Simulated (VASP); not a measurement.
# Settings for C₃NH₃O: molecular dynamics at constant energy

C₃NH₃O, molecule in box, 8 atoms in the cell. PBE, molecular dynamics; PAW potentials C, O, N, H (PBE set). VASP 6.6.1.

Wanted: spread of the conserved energy within 1 meV/atom.

Ensemble: NVE; Temperature set (K): 600; Hydrogen mass (amu): natural.

POSCAR:
```
H3C3NO
1.0
   13.0000000000      0.0000000000      0.0000000000
    0.0000000000     13.0000000000      0.0000000000
    0.0000000000      0.0000000000     11.0000000000
C O N H
3 1 1 3
Direct
    0.4693192300      0.5668038500      0.5318227300
    0.5512653800      0.5103961500      0.4971409100
    0.4131423100      0.4257192300      0.4653863600
    0.5158961500      0.4190653800      0.4540772700
    0.3806884600      0.5109038500      0.5106590900
    0.4674423100      0.6430576900      0.5702409100
    0.6332423100      0.5218500000      0.4965227300
    0.3687576900      0.3601730800      0.4359409100
```

## Time step (fs)

| Time step (fs) | Spread of the conserved energy (meV/atom) | Time (s) |
|---|---|---|
| 3 | no result | 67 |
| 2 | 8.8 | 76 |
| 1.5 | 3.8 | 89 |
| 1 | 1.5 | 100 |
| 0.75 | 0.8 | 109 |
| 0.5 | 0.3 | 143 |
| 0.25 (reference) | 0.1 | 242 |

Chosen: 0.75, the loosest value from which every tighter one stays within the tolerance.

## All choices together

| Input | Spread of the conserved energy (meV/atom) | Time (s) |
|---|---|---|
| chosen settings | 0.8 | 109 |
| reference settings throughout | 0.1 | 242 |

The tolerance is met.

## The input

INCAR:
```
GGA = PE
PREC = Normal
ENCUT = 400
EDIFF = 1E-6
NELMIN = 4
NELM = 60
ALGO = Normal
LREAL = Auto
LASPH = T
ISMEAR = 0
SIGMA = 0.05
ISYM = 0
LWAVE = F
LCHARG = F
IBRION = 0
NSW = 53
POTIM = 0.75
TEBEG = 600
MDALGO = 1
ANDERSEN_PROB = 0.0
ISIF = 0
RANDOM_SEED = 887089 0 0
NCORE = 4
```

KPOINTS:
```
k-points
0
Gamma
  1 1 1
```

Commands:
```
cat potpaw_PBE.64/C/POTCAR potpaw_PBE.64/O/POTCAR potpaw_PBE.64/N/POTCAR potpaw_PBE.64/H/POTCAR > POTCAR
mpirun -np 4 vasp_gam > vasp.out
```

Limits: 40 fs of 8 atoms are too short for converged averages.

The chosen input took VASP 6.6.1 109 s on 4 cores (Intel Xeon 6975P-C (Granite Rapids)), a shared host.

## An input that fails: time step far too long

It runs to its end, but gives no usable result.

Changed tags against the starting input:
```
- NSW = 80
- POTIM = 0.5
+ NSW = 20
+ POTIM = 5
```
